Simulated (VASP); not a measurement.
Level of theory: LDA (Ceperley-Alder, Perdew-Zunger), VASP's LDA PAW potentials (set 64) (plane waves; VASP).

The input files of a VASP run:

### KPOINTS
```
kpoints
0
Gamma
 5 7 7
```

**INCAR**
```
SYSTEM = InAs
PREC = Accurate
ENCUT = 500
EDIFF = 1E-6
NELM = 100
ALGO = Normal
LREAL = .FALSE.
LASPH = .TRUE.
ISMEAR = 1
SIGMA = 0.1
LMAXMIX = 4
LWAVE = .FALSE.
LCHARG = .FALSE.
IBRION = 2
ISIF = 3
NSW = 30
EDIFFG = -0.01
LATTICE_CONSTRAINTS = .FALSE. .FALSE. .TRUE.
```

**POSCAR**
```
InAs
1
    6.1372868137     0.0000000000     0.0000000000
    0.0000000000     4.3552111329     0.0000000000
    0.0000000000     0.0000000000     4.2014977988
In As
2 2
Direct
  0.0000000000   0.0000000000   0.0000000000
  0.5000000000   0.5000000000   0.5000000000
  0.2500000000   0.0000000000   0.5000000000
  0.7500000000   0.5000000000   0.0000000000
```

POTCAR, in this order: In_d As (LDA.64 set). Program: vasp_std.

Output of the run:

**OSZICAR**
```
       N       E                     dE             d eps       ncg     rms          rms(c)
DAV:   1     0.293287518683E+03    0.29329E+03   -0.16282E+04  2112   0.176E+03
DAV:   2     0.114250033005E+02   -0.28186E+03   -0.27715E+03  2148   0.411E+02
DAV:   3    -0.174568764270E+02   -0.28882E+02   -0.28390E+02  2608   0.149E+02
DAV:   4    -0.185788990981E+02   -0.11220E+01   -0.11200E+01  2540   0.321E+01
DAV:   5    -0.186329089966E+02   -0.54010E-01   -0.54005E-01  3220   0.619E+00    0.656E+00
DAV:   6    -0.180921915977E+02    0.54072E+00   -0.10666E+00  2928   0.149E+01    0.352E+00
DAV:   7    -0.180240247260E+02    0.68167E-01   -0.43114E-01  3294   0.448E+00    0.853E-01
DAV:   8    -0.180161599179E+02    0.78648E-02   -0.47322E-02  3180   0.279E+00    0.423E-01
DAV:   9    -0.180155384742E+02    0.62144E-03   -0.34165E-03  3294   0.819E-01    0.190E-01
DAV:  10    -0.180155632179E+02   -0.24744E-04   -0.41837E-04  3240   0.208E-01    0.854E-02
DAV:  11    -0.180155595424E+02    0.36755E-05   -0.23120E-04  2898   0.226E-01    0.501E-02
DAV:  12    -0.180155540455E+02    0.54969E-05   -0.19486E-05  2244   0.429E-02    0.132E-02
DAV:  13    -0.180155539877E+02    0.57857E-07   -0.28990E-06  1938   0.101E-02
   1 F= -.18015554E+02 E0= -.18015532E+02  d E =-.180156E+02
       N       E                     dE             d eps       ncg     rms          rms(c)
DAV:   1    -0.180528611039E+02   -0.37307E-01   -0.32268E+00  3252   0.183E+01    0.118E+00
DAV:   2    -0.180309895579E+02    0.21872E-01   -0.11911E-01  2860   0.525E+00    0.476E-01
DAV:   3    -0.180240203413E+02    0.69692E-02   -0.19173E-02  2868   0.218E+00    0.175E-01
DAV:   4    -0.180237614808E+02    0.25886E-03   -0.27716E-03  2766   0.485E-01    0.122E-01
DAV:   5    -0.180236891187E+02    0.72362E-04   -0.18279E-04  3250   0.181E-01    0.467E-02
DAV:   6    -0.180236882192E+02    0.89951E-06   -0.44438E-05  3118   0.677E-02    0.197E-02
DAV:   7    -0.180236881169E+02    0.10234E-06   -0.26310E-06  1718   0.191E-02
   2 F= -.18023688E+02 E0= -.18023658E+02  d E =-.813413E-02
       N       E                     dE             d eps       ncg     rms          rms(c)
DAV:   1    -0.180244269639E+02   -0.73874E-03   -0.58464E-02  3240   0.235E+00    0.163E-01
DAV:   2    -0.180240190931E+02    0.40787E-03   -0.22294E-03  2860   0.738E-01    0.642E-02
DAV:   3    -0.180238939141E+02    0.12518E-03   -0.34910E-04  2820   0.291E-01    0.241E-02
DAV:   4    -0.180238888078E+02    0.51063E-05   -0.55978E-05  2784   0.700E-02    0.168E-02
DAV:   5    -0.180238876173E+02    0.11905E-05   -0.24200E-06  1898   0.253E-02    0.370E-03
DAV:   6    -0.180238876642E+02   -0.46972E-07   -0.13811E-06  1312   0.117E-02
   3 F= -.18023888E+02 E0= -.18023861E+02  d E =-.833368E-02
       N       E                     dE             d eps       ncg     rms          rms(c)
DAV:   1    -0.180281417954E+02   -0.42542E-02   -0.19847E-01  3198   0.497E+00    0.367E-01
DAV:   2    -0.180255146532E+02    0.26271E-02   -0.82626E-03  2668   0.158E+00    0.150E-01
DAV:   3    -0.180248882405E+02    0.62641E-03   -0.19845E-03  2896   0.703E-01    0.740E-02
DAV:   4    -0.180248745513E+02    0.13689E-04   -0.23801E-04  2344   0.165E-01    0.423E-02
DAV:   5    -0.180248626949E+02    0.11856E-04   -0.24039E-05  3576   0.701E-02    0.199E-02
DAV:   6    -0.180248627510E+02   -0.56047E-07   -0.55725E-06  2382   0.216E-02
   4 F= -.18024863E+02 E0= -.18024825E+02  d E =-.975087E-03
       N       E                     dE             d eps       ncg     rms          rms(c)
DAV:   1    -0.180266725825E+02   -0.18099E-02   -0.92041E-02  3202   0.340E+00    0.250E-01
DAV:   2    -0.180254497017E+02    0.12229E-02   -0.38352E-03  2672   0.108E+00    0.102E-01
DAV:   3    -0.180251569863E+02    0.29272E-03   -0.93127E-04  2878   0.483E-01    0.497E-02
DAV:   4    -0.180251506948E+02    0.62914E-05   -0.11283E-04  2392   0.113E-01    0.281E-02
DAV:   5    -0.180251453128E+02    0.53820E-05   -0.10315E-05  3234   0.475E-02    0.132E-02
DAV:   6    -0.180251453448E+02   -0.31982E-07   -0.27767E-06  1458   0.163E-02
   5 F= -.18025145E+02 E0= -.18025100E+02  d E =-.125768E-02
       N       E                     dE             d eps       ncg     rms          rms(c)
DAV:   1    -0.180254098971E+02   -0.26458E-03   -0.14199E-02  3208   0.135E+00    0.979E-02
DAV:   2    -0.180252207343E+02    0.18916E-03   -0.59108E-04  2674   0.428E-01    0.400E-02
DAV:   3    -0.180251754922E+02    0.45242E-04   -0.14475E-04  2878   0.191E-01    0.196E-02
DAV:   4    -0.180251745550E+02    0.93714E-06   -0.17522E-05  2384   0.446E-02    0.111E-02
DAV:   5    -0.180251736581E+02    0.89692E-06   -0.87340E-07  1316   0.187E-02
   6 F= -.18025174E+02 E0= -.18025125E+02  d E =-.128599E-02
```

### OUTCAR
```
------------------------ aborting loop because EDIFF is reached ----------------------------------------
  FORCE on cell =-STRESS in cart. coord.  units (eV):
  Direction    XX          YY          ZZ          XY          YZ          ZX
  --------------------------------------------------------------------------------------
  Total       -1.2825323     -1.7448611     -0.0192164      0.0000000      0.0000000      0.0000000
  in kB      -18.2580703    -24.8397616     -0.2735642      0.0000000      0.0000000      0.0000000
  external PRESSURE =     -14.4571321 kB  Pullay stress =       0.0000000 kB
  volume of cell :      112.54
      direct lattice vectors                 reciprocal lattice vectors
     6.137286814  0.000000000  0.000000000     0.162938450  0.000000000  0.000000000
     0.000000000  4.355211133  0.000000000     0.000000000  0.229609994  0.000000000
     0.000000000  0.000000000  4.210545652     0.000000000  0.000000000  0.237498909
  FREE ENERGIE OF THE ION-ELECTRON SYSTEM (eV)
  ---------------------------------------------------
  free  energy   TOTEN  =       -18.0251736581 eV

  energy  without entropy=      -18.0250286797  energy(sigma->0) =      -18.02512533

 reached required accuracy - stopping structural energy minimisation
```
(Selected blocks of OUTCAR.)

### CONTCAR
```
InAs
   1.00000000000000
     6.1372868137000003    0.0000000000000000    0.0000000000000000
     0.0000000000000000    4.3552111329000001    0.0000000000000000
     0.0000000000000000    0.0000000000000000    4.2105456518865507
  In              As
     2     2
Direct
     0.9972565021143711    0.0000000000000000    0.0000000000000000
     0.4972565021143712    0.5000000000000000    0.5000000000000000
     0.2527434978856288    0.0000000000000000    0.5000000000000000
     0.7527434978856289    0.5000000000000000    1.0000000000000000
```

The compound is InAs in the zinc blende structure. This cell is a bulk model (no vacuum) of a (110) film, with a and b held stretched by roughly 2 % and only c, the film's normal, free to relax. The two strains aren't exactly equal, since a/b departs slightly from the √2 of cubic zinc blende. Symmetry was kept, so distortions that lower it aren't found.
